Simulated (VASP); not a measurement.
ZnGeP2 (chalcopyrite) relaxed at rising pressure, in one space group throughout; other phases were not tried. The pressures are those reached. Calculation: LDA (Ceperley-Alder, Perdew-Zunger), VASP's LDA PAW potentials (set 64) (plane waves; VASP 6.6.1).

| P (GPa) | V (Å³/atom) | k-mesh |
|---|---|---|
| -0.08 | 19.229 | 6×6×6 |
| 5.10 | 18.256 | 6×6×6 |
| 9.96 | 17.537 | 6×6×6 |
| 20.02 | 16.404 | 6×6×6 |
| 30.04 | 15.558 | 6×6×6 |

Fit an equation of state and predict the volume at 44.96 GPa.

Least squares on the third-order Birch-Murnaghan form, P = (3B0/2)(y⁷ − y⁵)[1 + (3/4)(B′ − 4)(y² − 1)] with y = (V0/V)^(1/3), gives V0 = 19.211 Å³/atom, B0 = 89 GPa and B′ = 4.4, and so 14.604 Å³/atom. The run gave 14.595 Å³/atom, -0.1 % from the fit.

Pressures at which the relaxation failed are left out.

The compound is ZnGeP2 in the chalcopyrite structure.
